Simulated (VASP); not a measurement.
These are PBEsol GGA, VASP's PBE PAW potentials (set 64) (plane waves; VASP) values and carry that method's errors.

VASP input:

INCAR:
```
GGA = PS   ! PBEsol
LORBIT = 11
LCHARG = .False.
PREC = Accurate
SYSTEM = Ho
EDIFF = 1E-6   ! SCF stop (eV)
NELM = 100   ! most electronic steps
ISPIN = 2   ! spin-polarised
ISIF = 2   ! forces and stress, cell fixed
LASPH = .True.   ! aspherical one-centre terms
SIGMA = 0.05   ! width (eV)
LWAVE = .False.
LREAL = .False.   ! projection in real space or not
ENCUT = 300   ! plane-wave cut-off (eV)
ISMEAR = 0   ! Gaussian
ALGO = Normal   ! blocked Davidson
LMAXMIX = 6
```

File POSCAR:
```
Ho
1
    3.5883280000     0.0000000000     0.0000000000
   -1.7941640000     3.1075830000     0.0000000000
    0.0000000000     0.0000000000     5.5014660000
Ho
2
Direct
  0.3333330000   0.6666670000   0.2500000000
  0.6666670000   0.3333330000   0.7500000000
```

KPOINTS:
```
kpoints
0
Gamma
 11 11 7
```

POTCAR, in this order: Ho (PBE.64 set). Program: vasp_std. The INCAR's line for the spin-polarised start is left out here.

The run wrote:

**OUTCAR**
```
 ion  position               nearest neighbor table
   1  0.333  0.667  0.250-   2 3.44   2 3.44   2 3.44   2 3.44   2 3.44   2 3.44
   2  0.667  0.333  0.750-   1 3.44   1 3.44   1 3.44   1 3.44   1 3.44   1 3.44
  LATTYP: Found a hexagonal cell.
 ALAT       =     3.5883280000
 C/A-ratio  =     1.5331558319
 Subroutine PRICEL returns:
 Original cell was already a primitive cell.
 Subroutine GETGRP returns: Found 24 space group operations
The static configuration has the point symmetry D_3d.
 The point group associated with its full space group is D_6h.
The dynamic configuration has the point symmetry D_3d.
The overall configuration has the point symmetry D_3d.
 Subroutine INISYM returns: Found 24 space group operations
 Subroutine IBZKPT returns following result:
 Found     64 irreducible k-points:

 Following reciprocal coordinates:
            Coordinates               Weight
  0.000000  0.000000  0.000000      1.000000
  0.090909  0.000000  0.000000      6.000000
  0.181818  0.000000  0.000000      6.000000
  0.272727  0.000000  0.000000      6.000000
  0.363636  0.000000  0.000000      6.000000
  0.454545  0.000000  0.000000      6.000000
  0.090909  0.090909  0.000000      6.000000
  0.181818  0.090909  0.000000     12.000000
  0.272727  0.090909  0.000000     12.000000
  0.363636  0.090909  0.000000     12.000000
  0.454545  0.090909  0.000000      6.000000
  0.181818  0.181818  0.000000      6.000000
  0.272727  0.181818  0.000000     12.000000
  0.363636  0.181818  0.000000     12.000000
  0.272727  0.272727  0.000000      6.000000
  0.363636  0.272727  0.000000      6.000000
  0.000000  0.000000  0.142857      2.000000
  0.090909  0.000000  0.142857     12.000000
  0.181818  0.000000  0.142857     12.000000
  0.272727  0.000000  0.142857     12.000000
  0.363636  0.000000  0.142857     12.000000
...
```

**OSZICAR**
```
       N       E                     dE             d eps       ncg     rms          rms(c)
DAV:   1     0.241782389045E+03    0.24178E+03   -0.11925E+04  9404   0.278E+03
DAV:   2     0.276443329528E+02   -0.21414E+03   -0.20274E+03  8707   0.306E+02
DAV:   3    -0.552828441385E+01   -0.33173E+02   -0.31469E+02  9641   0.108E+02
DAV:   4    -0.118395333515E+02   -0.63112E+01   -0.61468E+01 14458   0.386E+01
DAV:   5    -0.121670474391E+02   -0.32751E+00   -0.32579E+00 11842   0.110E+01    0.533E+01
DAV:   6    -0.347744264238E+02   -0.22607E+02   -0.69273E+01  8204   0.148E+02    0.120E+02
DAV:   7    -0.127391516977E+02    0.22035E+02   -0.36044E+01  8119   0.419E+01    0.427E+01
DAV:   8    -0.128271905044E+02   -0.88039E-01   -0.51404E+00 13230   0.359E+01    0.182E+01
DAV:   9    -0.135406100588E+02   -0.71342E+00   -0.17969E+00 12961   0.162E+01    0.318E+01
DAV:  10    -0.133026978231E+02    0.23791E+00   -0.24682E-01 11759   0.612E+00    0.264E+01
DAV:  11    -0.137016071178E+02   -0.39891E+00   -0.22771E-01 11142   0.913E+00    0.317E+01
DAV:  12    -0.130958075569E+02    0.60580E+00   -0.10420E+00  9207   0.188E+01    0.152E+01
DAV:  13    -0.131930527185E+02   -0.97245E-01   -0.12481E-01 11990   0.446E+00    0.129E+01
DAV:  14    -0.131695582812E+02    0.23494E-01   -0.29012E-02 11961   0.285E+00    0.123E+01
DAV:  15    -0.131661642316E+02    0.33940E-02   -0.17512E-02 12347   0.307E+00    0.111E+01
DAV:  16    -0.131847261834E+02   -0.18562E-01   -0.14690E-02 11817   0.422E+00    0.818E+00
DAV:  17    -0.131616439331E+02    0.23082E-01   -0.10368E-02 12573   0.144E+00    0.588E+00
DAV:  18    -0.131564354666E+02    0.52085E-02   -0.51530E-03 10874   0.122E+00    0.399E+00
DAV:  19    -0.131489151298E+02    0.75203E-02   -0.65122E-03 10939   0.138E+00    0.153E+00
DAV:  20    -0.131488336992E+02    0.81431E-04   -0.29560E-03 12845   0.647E-01    0.676E-01
DAV:  21    -0.131491505256E+02   -0.31683E-03   -0.78044E-04 13831   0.212E-01    0.493E-01
DAV:  22    -0.131491265246E+02    0.24001E-04   -0.12674E-04 13756   0.929E-02    0.334E-01
DAV:  23    -0.131491429008E+02   -0.16376E-04   -0.61419E-05 12673   0.112E-01    0.193E-01
DAV:  24    -0.131491656472E+02   -0.22746E-04   -0.64926E-05 11660   0.154E-01    0.729E-02
DAV:  25    -0.131491712066E+02   -0.55594E-05   -0.38833E-05 11116   0.461E-02    0.499E-02
DAV:  26    -0.131491747594E+02   -0.35527E-05   -0.33083E-06  8177   0.307E-02    0.658E-02
DAV:  27    -0.131491737342E+02    0.10252E-05   -0.24478E-06  7429   0.280E-02    0.726E-02
DAV:  28    -0.131491699114E+02    0.38229E-05   -0.34376E-06  7486   0.377E-02    0.268E-02
DAV:  29    -0.131491691996E+02    0.71180E-06   -0.91681E-07  5008   0.168E-02
   1 F= -.13149169E+02 E0= -.13140201E+02  d E =-.179355E-01  mag=     7.2793
```

### OUTCAR
```
------------------------ aborting loop because EDIFF is reached ----------------------------------------
  FORCE on cell =-STRESS in cart. coord.  units (eV):
  Direction    XX          YY          ZZ          XY          YZ          ZX
  --------------------------------------------------------------------------------------
  Total       -0.6180513     -0.6180512      0.4155596      0.0000000     -0.0000000      0.0000000
  in kB      -16.1414231    -16.1414210     10.8530192      0.0000000     -0.0000000      0.0000000
  external PRESSURE =      -7.1432749 kB  Pullay stress =       0.0000000 kB
  volume of cell :       61.35
      direct lattice vectors                 reciprocal lattice vectors
     3.588328000  0.000000000  0.000000000     0.278681325  0.160896748  0.000000000
    -1.794164000  3.107583000  0.000000000     0.000000000  0.321793497  0.000000000
     0.000000000  0.000000000  5.501466000     0.000000000  0.000000000  0.181769732
 POSITION                                       TOTAL-FORCE (eV/Angst)
 -----------------------------------------------------------------------------------
     -0.00000      2.07172      1.37537         0.000000      0.000000      0.000000
      1.79417      1.03586      4.12610        -0.000000     -0.000000      0.000000
 -----------------------------------------------------------------------------------
    total drift:                               -0.001612      0.001339     -0.000013
  FREE ENERGIE OF THE ION-ELECTRON SYSTEM (eV)
  ---------------------------------------------------
  free  energy   TOTEN  =       -13.1491691996 eV

  energy  without entropy=      -13.1312337384  energy(sigma->0) =      -13.14020147

 total charge

# of ion       s       p       d       f       tot
--------------------------------------------------
    1        2.124   5.684   0.429  10.311  18.548
    2        2.124   5.684   0.429  10.311  18.548
--------------------------------------------------
tot          4.249  11.368   0.859  20.622  37.097

 magnetization (x)

# of ion       s       p       d       f       tot
--------------------------------------------------
    1        0.005  -0.017   0.055   3.472   3.514
    2        0.005  -0.017   0.055   3.472   3.514
--------------------------------------------------
tot          0.010  -0.034   0.109   6.943   7.028
```
(Selected blocks of OUTCAR.)

At this cut-off the stress carries a Pulay error, which pulls relaxed volumes low. The run starts ferromagnetic, with 4 μB on each atom. It has no Hubbard U and no spin–orbit coupling: the partly filled 4f states lie at the Fermi level, where plain GGAs wrongly tend to put them, and the printed moment is of spin only, without holmium's large orbital part.

The structure comes from a computed database's Ho entry; how it stands against other phases isn't given here. The cell was not relaxed at this level. The run is one of a series of settings (GGA = PS against the base run), some of them coarse on purpose.
